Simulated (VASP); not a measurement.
# CuB2 (P6/mmm) in VASP: density of states with PBEsol

Aim: the density of states of CuB2 with PBEsol.

Program: VASP 6.6.1. These are calculated values, not measurements. Logs are shortened: lines on timing, memory, paths and dates and some standing lists are left out, and cuts for length are marked.

## (1) The crystal as given

Symmetry: P6/mmm, No. 191, hexagonal system. The conventional cell has a = 2.976 Å, b = 2.976 Å, c = 3.288 Å, α = 90.00°, β = 90.00°, γ = 120.00°. Cu (site symmetry 6/mmm) has 12 B at 2.38 Å as nearest neighbours. B (site symmetry -6m2) is surrounded by 3 B at 1.72 Å.

The cell comes from a database or a generator and needn't be the stable form of this composition.

## (2) Density of states, PBEsol

Input file POSCAR:

```
CuB2
1.0
    2.9763517577      0.0000000000      0.0000000000
   -1.4881758789      2.5775962328      0.0000000000
    0.0000000000      0.0000000000      3.2884267810
Cu B
1 2
Direct
    0.0000000000      0.0000000000      0.0000000000
    0.3333333333      0.6666666667      0.5000000000
    0.6666666667      0.3333333333      0.5000000000
```

Input file INCAR.step1:

```
SYSTEM = CuB2
PREC = Accurate ; ENCUT = 520
EDIFF = 1E-7 ; ISMEAR = 0
SIGMA = 0.05 ; LREAL = .FALSE.
LASPH = .TRUE. ; NELM = 100
ALGO = Fast ; ISIF = 2
LWAVE = .FALSE. ; LCHARG = .TRUE.
LMAXMIX = 4 ; GGA = PS
NBANDS = 16
```

Input file KPOINTS.step1:

```
regular mesh
0
G
  12 12 10
  0 0 0
```

Input file INCAR.step2:

```
SYSTEM = CuB2
PREC = Accurate ; ENCUT = 520
EDIFF = 1E-7 ; ISMEAR = -5
SIGMA = 0.05 ; LREAL = .FALSE.
LASPH = .TRUE. ; NELM = 100
ALGO = Fast ; ISIF = 2
LWAVE = .FALSE. ; LCHARG = .FALSE.
LMAXMIX = 4 ; GGA = PS
LORBIT = 11 ; NBANDS = 16
NEDOS = 2001 ; ICHARG = 11
```

Input file KPOINTS.step2:

```
regular mesh
0
G
  18 18 15
  0 0 0
```

Potentials or basis: VASP PAW PBE potentials, release 64 (Cu, B).

Started as:

```console
$ cat potpaw_PBE.64/Cu/POTCAR potpaw_PBE.64/B/POTCAR > POTCAR
$ cp INCAR.step1 INCAR
$ cp KPOINTS.step1 KPOINTS
$ mpirun -np 1 vasp_std > vasp.out
$ cp INCAR.step2 INCAR
$ cp KPOINTS.step2 KPOINTS
$ mpirun -np 1 vasp_std > vasp.out
```

OUTCAR:

```text
SYSTEM = CuB2
   PREC = Accurate
   ENCUT = 520
   EDIFF = 1E-7
   ISMEAR = -5
   LREAL = .FALSE.
   LASPH = .TRUE.
   NELM = 100
   ISIF = 2
   GGA = PS
   LORBIT = 11
   ICHARG = 11

 ion  position               nearest neighbor table
   1  0.000  0.000  0.000-   2 2.38   3 2.38   2 2.38   3 2.38   3 2.38   3 2.38   2 2.38   2 2.38
                             3 2.38   3 2.38   2 2.38   2 2.38
   2  0.333  0.667  0.500-   3 1.72   3 1.72   3 1.72   1 2.38   1 2.38   1 2.38   1 2.38   1 2.38
                             1 2.38
   3  0.667  0.333  0.500-   2 1.72   2 1.72   2 1.72   1 2.38   1 2.38   1 2.38   1 2.38   1 2.38
                             1 2.38

  LATTYP: Found a hexagonal cell.
 ALAT       =     2.9763517577
 C/A-ratio  =     1.1048515259

  Lattice vectors:

 A1 = (   2.9763517577,   0.0000000000,   0.0000000000)
 A2 = (  -1.4881758789,   2.5775962328,   0.0000000000)
 A3 = (   0.0000000000,   0.0000000000,   3.2884267810)

Analysis of symmetry for initial positions (statically):
=====================================================================
 Subroutine PRICEL returns:
 Original cell was already a primitive cell.

 Routine SETGRP: Setting up the symmetry group for a
 hexagonal supercell.

 Subroutine GETGRP returns: Found 24 space group operations
 (whereof 24 operations were pure point group operations)
 out of a pool of 24 trial point group operations.

The static configuration has the point symmetry D_6h.

Analysis of symmetry for dynamics (positions and initial velocities):
=====================================================================
 Subroutine PRICEL returns:
 Original cell was already a primitive cell.

 Routine SETGRP: Setting up the symmetry group for a
 hexagonal supercell.

 Subroutine GETGRP returns: Found 24 space group operations
 (whereof 24 operations were pure point group operations)
 out of a pool of 24 trial point group operations.

The dynamic configuration has the point symmetry D_6h.

 Subroutine INISYM returns: Found 24 space group operations
 (whereof 24 operations are pure point group operations),
 and found     1 'primitive' translations

----------------------------------------------------------------------------------------

                                     Primitive cell

  volume of cell :      25.2283

  direct lattice vectors                    reciprocal lattice vectors
     2.976351758  0.000000000  0.000000000     0.335981793  0.193979179  0.000000000
    -1.488175879  2.577596233  0.000000000     0.000000000  0.387958357  0.000000000
     0.000000000  0.000000000  3.288426781     0.000000000  0.000000000  0.304096781

  length of vectors
     2.976351758  2.976351758  3.288426781     0.387958357  0.387958357  0.304096781
[... 101 lines left out ...]
   EFERMI_NEDOS =   21; number of points for ismear=-14 and -15
   IALGO  =     68    algorithm
   IMIX   =      4    mixing-type and parameters
     AMIX     =   0.40;   BMIX     =  1.00
     AMIX_MAG =   1.60;   BMIX_MAG =  1.00
  volume/ion in A,a.u.               =       8.41        56.75
  Fermi-wavevector in a.u.,A,eV,Ry     =   1.435254  2.712236 28.027367  2.059953
  Thomas-Fermi vector in A             =   2.554573
   LORBIT       =     11    0 simple, 1 ext, 2 COOP (PROOUT), +10 PAW based schemes
   GGA     = PS    functional components
   LHFCALC =     F    Hartree Fock is set to
   AEXX    =    0.0000 exact exchange contribution
   IVDW    =     0    specifies the selected vdW correction
   LEPSILON=     F    determine dielectric tensor
   LRPA    =     F    only Hartree local field effects (RPA)
 non-spin polarized calculation
 RMM-DIIS sequential band-by-band and
 Fermi weights with tetrahedron method with Bloechl corrections
  energy-cutoff  :      520.00
  volume of cell :       25.23
 maximum number of plane-waves:       708
 NGX is ok and might be reduce to    24

 number of electron      16.9999990 magnetization

 Free energy of the ion-electron system (eV)
  ---------------------------------------------------
  ext. energy  EPLUGINS =         0.00000000
  ---------------------------------------------------
  free energy    TOTEN  =       -17.27575625 eV

  energy without entropy =      -17.27575625  energy(sigma->0) =      -17.27575625

 E-fermi :   7.3048     XC(G=0): -12.5752

 val. band max:        7.3273537385   @ k =   0.4444   0.0000   0.4667
 cond. band min:       7.2969513724   @ k =   0.1111   0.1111   0.3333
 fundamental gap:     -0.0304023661
 Fermi energy:         7.3048483957

 k-point     1 :       0.0000    0.0000    0.0000
  band No.  band energies     occupation
      1      -6.3262      2.00000
      2       3.2754      2.00000
      3       3.5309      2.00000
      4       3.5309      2.00000
      5       4.3036      2.00000
      6       4.4459      2.00000
[... 433 lines left out ...]
      3       2.7748      2.00000
      4       3.0266      2.00000
      5       4.1785      2.00000
      6       4.3898      2.00000
[... 8 lines left out ...]
     15      21.2522      0.00000
     16      23.0225      0.00000

 [... further k-points ...]

------------------------ aborting loop because EDIFF is reached ----------------------------------------

  FORCE on cell =-STRESS in cart. coord.  units (eV):
  Direction    XX          YY          ZZ          XY          YZ          ZX
  --------------------------------------------------------------------------------------
  -------------------------------------------------------------------------------------
  Total        0.6298929      0.6298929      0.7386110     -0.0000000     -0.0000000      0.0000000
  in kB       40.0027629     40.0027629     46.9071465     -0.0000000     -0.0000000      0.0000000
  external PRESSURE =      42.3042241 kB  Pullay stress =       0.0000000 kB

 VOLUME and BASIS-vectors are now :
 -----------------------------------------------------------------------------
  energy-cutoff  :      520.00
  volume of cell :       25.23
      direct lattice vectors                 reciprocal lattice vectors
     2.976351758  0.000000000  0.000000000     0.335981793  0.193979179  0.000000000
    -1.488175879  2.577596233  0.000000000     0.000000000  0.387958357  0.000000000
     0.000000000  0.000000000  3.288426781     0.000000000  0.000000000  0.304096781

 POSITION                                       TOTAL-FORCE (eV/Angst)
 -----------------------------------------------------------------------------------
      0.00000      0.00000      0.00000         0.000000      0.000000      0.000000
     -0.00000      1.71840      1.64421        -0.000000      0.000000     -0.000000
      1.48818      0.85920      1.64421         0.000000      0.000000      0.000000
 -----------------------------------------------------------------------------------
    total drift:                               -0.000000      0.000000     -0.000000

  FREE ENERGIE OF THE ION-ELECTRON SYSTEM (eV)
  ---------------------------------------------------
  free  energy   TOTEN  =       -17.2757562469 eV

  energy  without entropy=      -17.2757562469  energy(sigma->0) =      -17.27575625

 total charge

# of ion       s       p       d       tot
------------------------------------------
    1        0.353   0.403   9.205   9.961
    2        0.710   1.238   0.000   1.948
    3        0.710   1.238   0.000   1.948
--------------------------------------------------
tot          1.773   2.879   9.205  13.857
```

OUTCAR.step1:

```text
SYSTEM = CuB2
   PREC = Accurate
   ENCUT = 520
   EDIFF = 1E-7
   ISMEAR = 0
   LREAL = .FALSE.
   LASPH = .TRUE.
   NELM = 100
[... 686 lines left out ...]
      0.00000      0.00000      0.00000         0.000000      0.000000      0.000000
     -0.00000      1.71840      1.64421         0.000000      0.000000      0.000000
      1.48818      0.85920      1.64421        -0.000000      0.000000      0.000000
 -----------------------------------------------------------------------------------
    total drift:                               -0.000000      0.000000      0.000000

  FREE ENERGIE OF THE ION-ELECTRON SYSTEM (eV)
  ---------------------------------------------------
  free  energy   TOTEN  =       -17.2774025773 eV

  energy  without entropy=      -17.2757766258  energy(sigma->0) =      -17.27658960
```

OSZICAR.step1:

```text
N       E                     dE             d eps       ncg     rms          rms(c)
DAV:   1     0.612894742109E+02    0.61289E+02   -0.76963E+03  3944   0.142E+03
DAV:   2    -0.199384520723E+02   -0.81228E+02   -0.72410E+02  4200   0.245E+02
DAV:   3    -0.231951322105E+02   -0.32567E+01   -0.31289E+01  4600   0.519E+01
DAV:   4    -0.232269608952E+02   -0.31829E-01   -0.31801E-01  4344   0.477E+00
[... 10 lines left out ...]
RMM:  15    -0.172774017063E+02   -0.90213E-05   -0.10777E-04  5182   0.746E-02    0.191E-03
RMM:  16    -0.172774063961E+02   -0.46898E-05   -0.13538E-05  4701   0.494E-02    0.155E-02
RMM:  17    -0.172774024157E+02    0.39805E-05   -0.79008E-06  4643   0.410E-02    0.349E-04
RMM:  18    -0.172774025676E+02   -0.15194E-06   -0.16729E-06  4370   0.888E-03    0.263E-04
RMM:  19    -0.172774025773E+02   -0.96957E-08   -0.15110E-07  3267   0.455E-03
   1 F= -.17277403E+02 E0= -.17276590E+02  d E =-.162595E-02
```

Run time: 67 s. Hardware: 1 thread of Intel Xeon Platinum 8559C (Emerald Rapids), shared host; peak memory 0.23 GiB.

What came out:

```yaml
Valence_electrons_inside_the_program's_atomic_spheres: Cu 9.96; B 1.95
```

States per cell in windows of 1 eV (zero at the Fermi level; states under -8 eV left out):
```csv
from (eV),total,Cu1_d,B2_p,B3_p,Cu1_s,Cu1_p,B2_s
-8.0,0.66,0.07,0.08,0.08,0.04,0.03,0.07
-7.0,0.76,0.13,0.09,0.09,0.05,0.03,0.05
-6.0,1.04,0.28,0.14,0.14,0.04,0.05,0.04
-5.0,2.93,1.61,0.25,0.25,0.02,0.11,0.02
-4.0,2.98,2.46,0.10,0.10,0.00,0.02,0.00
-3.0,3.50,3.05,0.09,0.09,0.02,0.03,0.02
-2.0,1.46,0.86,0.15,0.15,0.01,0.03,0.05
-1.0,1.44,0.60,0.23,0.23,0.03,0.03,0.04
0.0,0.86,0.22,0.17,0.17,0.04,0.03,0.01
1.0,0.39,0.10,0.05,0.05,0.03,0.03,0.00
2.0,0.39,0.08,0.06,0.06,0.03,0.03,0.00
3.0,0.37,0.05,0.06,0.06,0.04,0.03,0.00
4.0,0.49,0.05,0.06,0.06,0.07,0.03,0.01
5.0,0.55,0.04,0.06,0.06,0.09,0.04,0.02
6.0,1.46,0.09,0.14,0.14,0.17,0.11,0.10
7.0,1.10,0.06,0.15,0.15,0.09,0.09,0.05
```

Caveat: the PAW data sets were made with another functional, which shifts forces and pressure a little; tetrahedron occupations give inexact forces and stress in metals.
